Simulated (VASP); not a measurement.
# MgBr2 (P-3m1) in VASP: single point with r2SCAN

Aim: the single point of MgBr2 with r2SCAN.

Program: VASP 6.6.1. These are calculated values, not measurements. Logs are shortened: lines on timing, memory, paths and dates and some standing lists are left out, and cuts for length are marked.

## Step 1: The structure

It takes space group P-3m1 (No. 164, trigonal). The conventional cell has a = 3.830 Å, b = 3.830 Å, c = 6.266 Å, α = 90.00°, β = 90.00°, γ = 120.00°. Br (site symmetry 3m) has 3 Mg at 2.67 Å as nearest neighbours. Around Mg (site symmetry -3m) lie 6 Br at 2.67 Å.

The cell was built by a generator and needn't be a form met in nature.

## Step 2: Single point, r2SCAN

Contents of POSCAR:

```
MgBr2
1.0
    3.8300000000      0.0000000000      0.0000000000
   -1.9150000000      3.3168772965      0.0000000000
    0.0000000000      0.0000000000      6.2657618441
Br Mg
2 1
Direct
    0.3333333333      0.6666666667      0.0008022637
    0.6666666667      0.3333333333      0.4784309631
    0.0000000000      0.0000000000      0.2396166134
```

Contents of INCAR.step1:

```
SYSTEM = MgBr2
PREC = Accurate ; ENCUT = 520
ISMEAR = 0 ; SIGMA = 0.01
LREAL = .False. ; LASPH = .True.
NELM = 100 ; NBANDS = 15
GGA = PE ; ALGO = Normal
EDIFF = 1E-4 ; LWAVE = .True.
LCHARG = .False.
```

Contents of INCAR.step2:

```
SYSTEM = MgBr2
PREC = Accurate ; ENCUT = 520
EDIFF = 1E-6 ; ISMEAR = 0
SIGMA = 0.01 ; LREAL = .False.
LASPH = .True. ; NELM = 100
ALGO = Normal ; ISIF = 2
LWAVE = .False. ; LCHARG = .False.
METAGGA = R2SCAN ; LMIXTAU = .True.
NBANDS = 15 ; ISTART = 1
```

Contents of KPOINTS:

```
regular mesh
0
Gamma
  8 8 4
  0 0 0
```

Potentials or basis: VASP PAW PBE potentials, release 64 (Br, Mg).

Run with:

```console
$ cat potpaw_PBE.64/Br/POTCAR potpaw_PBE.64/Mg/POTCAR > POTCAR
$ cp INCAR.step1 INCAR
$ mpirun -np 1 vasp_std > vasp.out
$ cp INCAR.step2 INCAR
$ mpirun -np 1 vasp_std > vasp.out
```

OUTCAR:

```text
SYSTEM = MgBr2
   PREC = Accurate
   ENCUT = 520
   EDIFF = 1E-6
   ISMEAR = 0
   LREAL = .False.
   LASPH = .True.
   NELM = 100
   ISIF = 2
   METAGGA = R2SCAN
   ISTART = 1

 ion  position               nearest neighbor table
   1  0.333  0.667  0.001-   3 2.67   3 2.67   3 2.67
   2  0.667  0.333  0.478-   3 2.67   3 2.67   3 2.67
   3  0.000  0.000  0.240-   1 2.67   2 2.67   2 2.67   1 2.67   2 2.67   1 2.67

  LATTYP: Found a hexagonal cell.
 ALAT       =     3.8300000000
 C/A-ratio  =     1.6359691499

  Lattice vectors:

 A1 = (   3.8300000000,   0.0000000000,   0.0000000000)
 A2 = (  -1.9150000000,   3.3168772965,   0.0000000000)
 A3 = (   0.0000000000,   0.0000000000,   6.2657618441)

Analysis of symmetry for initial positions (statically):
=====================================================================
 Subroutine PRICEL returns:
 Original cell was already a primitive cell.

 Routine SETGRP: Setting up the symmetry group for a
 hexagonal supercell.

 Subroutine GETGRP returns: Found 12 space group operations
 (whereof  6 operations were pure point group operations)
 out of a pool of 24 trial point group operations.

The static configuration has the point symmetry C_3v.
 The point group associated with its full space group is D_3d.

Analysis of symmetry for dynamics (positions and initial velocities):
=====================================================================
 Subroutine PRICEL returns:
 Original cell was already a primitive cell.

 Routine SETGRP: Setting up the symmetry group for a
 hexagonal supercell.

 Subroutine GETGRP returns: Found 12 space group operations
 (whereof  6 operations were pure point group operations)
 out of a pool of 24 trial point group operations.

The dynamic configuration has the point symmetry C_3v.
 The point group associated with its full space group is D_3d.

 Subroutine INISYM returns: Found 12 space group operations
 (whereof  6 operations are pure point group operations),
 and found     1 'primitive' translations

----------------------------------------------------------------------------------------

                                     Primitive cell

  volume of cell :      79.5980

  direct lattice vectors                    reciprocal lattice vectors
     3.830000000  0.000000000  0.000000000     0.261096606  0.150744196  0.000000000
    -1.915000000  3.316877296  0.000000000     0.000000000  0.301488391  0.000000000
     0.000000000  0.000000000  6.265761844     0.000000000  0.000000000  0.159597512

  length of vectors
     3.830000000  3.830000000  6.265761844     0.301488391  0.301488391  0.159597512

  position of ions in fractional coordinates (direct lattice)
     0.333333333  0.666666667  0.000802264
     0.666666667  0.333333333  0.478430963
     0.000000000  0.000000000  0.239616613

  ion indices of the primitive-cell ions
   primitive index   ion index
                 1           1
                 2           2
                 3           3

----------------------------------------------------------------------------------------

 KPOINTS: regular mesh

Automatic generation of k-mesh.
 Grid dimensions read from file:
 generate k-points for:    8    8    4

 Generating k-lattice:

  Cartesian coordinates                     Fractional coordinates (reciprocal lattice)
     0.032637076  0.018843024  0.000000000     0.125000000  0.000000000  0.000000000
     0.000000000  0.037686049  0.000000000     0.000000000  0.125000000  0.000000000
     0.000000000  0.000000000  0.039899378     0.000000000  0.000000000  0.250000000

  Length of vectors
     0.037686049  0.037686049  0.039899378

  Shift w.r.t. Gamma in fractional coordinates (k-lattice)
     0.000000000  0.000000000  0.000000000

 Subroutine IBZKPT returns following result:
 ===========================================

 Found     35 irreducible k-points:

 Following reciprocal coordinates:
            Coordinates               Weight
  0.000000  0.000000  0.000000      1.000000
  0.125000  0.000000  0.000000      6.000000
  0.250000  0.000000  0.000000      6.000000
  0.375000  0.000000  0.000000      6.000000
  0.500000  0.000000  0.000000      3.000000
  0.125000  0.125000  0.000000      6.000000
[... 16 lines left out ...]
 -0.125000  0.500000  0.250000     12.000000
  0.250000  0.250000  0.250000     12.000000
 [... further k-points ...]
   k-points           NKPTS =     35   k-points in BZ     NKDIM =     35   number of bands    NBANDS=     15
   number of dos      NEDOS =    301   number of ions     NIONS =      3
   total plane-waves  NPLWV =  37632
   dimension x,y,z NGX =    28 NGY =   28 NGZ =   48
   dimension x,y,z NGXF=    56 NGYF=   56 NGZF=   96
   ions per type =               2   1
   NGX,Y,Z   is equivalent  to a cutoff of  12.15, 12.15, 12.74 a.u.
   NGXF,Y,Z  is equivalent  to a cutoff of  24.31, 24.31, 25.47 a.u.
 SYSTEM =  MgBr2
   PREC   = accura    normal or accurate (medium, high low for compatibility)
   ISTART =      1    job   : 0-new  1-cont  2-samecut
   ICHARG =      0    charge: 1-file 2-atom 10-const
   ISPIN  =      1    spin polarized calculation?
   LNONCOLLINEAR =      F non collinear calculations
   LSORBIT =      F    spin-orbit coupling
   LASPH  =      T    aspherical Exc in radial PAW
   ENCUT  =  520.0 eV  38.22 Ry    6.18 a.u.   7.12  7.12 11.65*2*pi/ulx,y,z
   NELM   =    100;   NELMIN=  2; NELMDL=  0     # of ELM steps
   EDIFF  = 0.1E-05   stopping-criterion for ELM
   LREAL  =      F    real-space projection
   EDIFFG = 0.1E-04   stopping-criterion for IOM
   NSW    =      0    number of steps for IOM
   IBRION =     -1    ionic relax: 0-MD 1-quasi-New 2-CG
   NFREE  =      0    steps in history (QN), initial steepest desc. (CG)
   ISIF   =      2    stress and relaxation
   ISYM   =      2    0-nonsym 1-usesym 2-fastsym
   POTIM  = 0.5000    time-step for ionic-motion
   TEBEG  =    0.0;   TEEND  =   0.0 temperature during run
   PSTRESS=    0.0 pullay stress
   NELECT =      16.0000    total number of electrons
   NUPDOWN=      -1.0000    fix difference up-down
   EMIN   =  10.00;   EMAX   =-10.00  energy-range for DOS
   EFERMI =   0.00;   METHOD = LEGACY
   ISMEAR =     0;   SIGMA  =   0.01  broadening in eV -4-tet -1-fermi 0-gaus
   EFERMI_NEDOS =   21; number of points for ismear=-14 and -15
   IALGO  =     38    algorithm
   IMIX   =      4    mixing-type and parameters
     AMIX     =   0.40;   BMIX     =  1.00
     AMIX_MAG =   1.60;   BMIX_MAG =  1.00
  volume/ion in A,a.u.               =      26.53       179.05
  Fermi-wavevector in a.u.,A,eV,Ry     =   0.958990  1.812229 12.512762  0.919662
  Thomas-Fermi vector in A             =   2.088146
   LORBIT       =      0    0 simple, 1 ext, 2 COOP (PROOUT), +10 PAW based schemes
   METAGGA = R2SCAN    functional components
   LHFCALC =     F    Hartree Fock is set to
   AEXX    =    0.0000 exact exchange contribution
   IVDW    =     0    specifies the selected vdW correction
   LEPSILON=     F    determine dielectric tensor
   LRPA    =     F    only Hartree local field effects (RPA)
 non-spin polarized calculation
 Gauss-broadening in eV      SIGMA  =   0.01
  energy-cutoff  :      520.00
  volume of cell :       79.60
 maximum number of plane-waves:      2180
   NGX = 15   NGY = 15   NGZ = 23

 number of electron      16.0000004 magnetization

 Free energy of the ion-electron system (eV)
  ---------------------------------------------------
  ext. energy  EPLUGINS =         0.00000000
  ---------------------------------------------------
  free energy    TOTEN  =       -35.81207683 eV

  energy without entropy =      -35.81207683  energy(sigma->0) =      -35.81207683

 E-fermi :   0.0019     XC(G=0):  -8.7797

 val. band max:       -0.0998190623   @ k =   0.0000   0.0000   0.0000
 cond. band min:       5.0761956760   @ k =   0.0000   0.0000   0.0000
 fundamental gap:      5.1760147383
 Fermi energy:         0.0019038003

 k-point     1 :       0.0000    0.0000    0.0000
  band No.  band energies     occupation
      1     -14.4836      2.00000
      2     -13.7759      2.00000
      3      -3.5572      2.00000
      4      -0.7221      2.00000
      5      -0.7221      2.00000
      6      -0.2897      2.00000
      7      -0.2897      2.00000
      8      -0.0998      2.00000
      9       5.0762      0.00000
     10       6.5411      0.00000
     11       9.4743      0.00000
     12       9.4743      0.00000
     13      10.3382      0.00000
     14      10.8119      0.00000
     15      10.8119      0.00000

 k-point     2 :       0.1250    0.0000    0.0000
  band No.  band energies     occupation
      1     -14.4055      2.00000
      2     -13.7407      2.00000
      3      -3.4408      2.00000
      4      -1.2513      2.00000
      5      -0.8774      2.00000
      6      -0.7849      2.00000
      7      -0.3259      2.00000
      8      -0.1457      2.00000
      9       5.7275      0.00000
     10       7.1400      0.00000
     11       8.6897      0.00000
     12       9.7592      0.00000
     13      10.0927      0.00000
     14      10.9222      0.00000
     15      11.1058      0.00000

 k-point     3 :       0.2500    0.0000    0.0000
  band No.  band energies     occupation
      1     -14.1998      2.00000
      2     -13.6617      2.00000
      3      -3.1729      2.00000
      4      -2.2736      2.00000
      5      -1.6382      2.00000
      6      -1.1847      2.00000
      7      -0.4534      2.00000
      8      -0.3390      2.00000
      9       6.6347      0.00000
     10       7.3211      0.00000
     11       8.6119      0.00000
     12       9.5373      0.00000
     13      10.0115      0.00000
     14      10.2809      0.00000
     15      11.5481      0.00000
[... 343 lines left out ...]
 k-point    23 :      -0.1250    0.5000    0.2500
  band No.  band energies     occupation
      1     -13.8022      2.00000
      2     -13.6264      2.00000
      3      -3.5059      2.00000
      4      -3.0609      2.00000
      5      -1.8383      2.00000
      6      -1.5870      2.00000
      7      -0.9950      2.00000
      8      -0.7162      2.00000
      9       6.3981      0.00000
     10       7.4209      0.00000
     11       8.4876      0.00000
     12       9.4015      0.00000
     13       9.6411      0.00000
     14      11.4663      0.00000
     15      12.4368      0.00000

 k-point    24 :       0.2500    0.2500    0.2500
  band No.  band energies     occupation
      1     -13.8109      2.00000
      2     -13.6188      2.00000
      3      -3.2993      2.00000
      4      -2.8655      2.00000
      5      -2.2430      2.00000
      6      -1.6242      2.00000
      7      -1.2424      2.00000
      8      -0.6467      2.00000
      9       6.8893      0.00000
     10       8.1216      0.00000
     11       8.8330      0.00000
     12       9.5132      0.00000
     13      10.0673      0.00000
     14      10.2715      0.00000
     15      11.2194      0.00000

 [... further k-points ...]
[... 5 lines left out ...]
  --------------------------------------------------------------------------------------
  -------------------------------------------------------------------------------------
  Total        0.2157700      0.2157700      0.2786967      0.0000000      0.0000000      0.0000000
  in kB        4.3430968      4.3430968      5.6097094      0.0000000      0.0000000      0.0000000
  external PRESSURE =       4.7653010 kB  Pullay stress =       0.0000000 kB

 VOLUME and BASIS-vectors are now :
 -----------------------------------------------------------------------------
  energy-cutoff  :      520.00
  volume of cell :       79.60
      direct lattice vectors                 reciprocal lattice vectors
     3.830000000  0.000000000  0.000000000     0.261096606  0.150744196  0.000000000
    -1.915000000  3.316877296  0.000000000     0.000000000  0.301488391  0.000000000
     0.000000000  0.000000000  6.265761844     0.000000000  0.000000000  0.159597512

 POSITION                                       TOTAL-FORCE (eV/Angst)
 -----------------------------------------------------------------------------------
     -0.00000      2.21125      0.00503         0.000000     -0.000000      0.034375
      1.91500      1.10563      2.99773        -0.000000      0.000000     -0.034375
      0.00000      0.00000      1.50138         0.000000      0.000000      0.000000
 -----------------------------------------------------------------------------------
    total drift:                                0.000000      0.000000     -0.000012

  FREE ENERGIE OF THE ION-ELECTRON SYSTEM (eV)
  ---------------------------------------------------
  free  energy   TOTEN  =       -35.8120768338 eV

  energy  without entropy=      -35.8120768338  energy(sigma->0) =      -35.81207683
```

It took 2.5 min on 1 thread of Intel Xeon Platinum 8259CL at 2.50GHz (Skylake/Cascade Lake), shared host; peak memory 0.21 GiB.

What came out:

```
Free energy            : -35.8121 eV
Pressure               : 0.5 GPa
Largest force          : 0.034 eV/Å
Band gap on the k mesh : 5.18 eV, direct
```

Forces in eV/Å, atoms in the order of the input:
```
Br   0.000  0.000  0.034
Br   0.000  0.000 -0.034
Mg   0.000  0.000  0.000
```

Caveat: the PAW data sets were made with another functional, which shifts forces and pressure a little. r2SCAN opens gaps a little over a GGA but as a rule still falls short of measured ones.
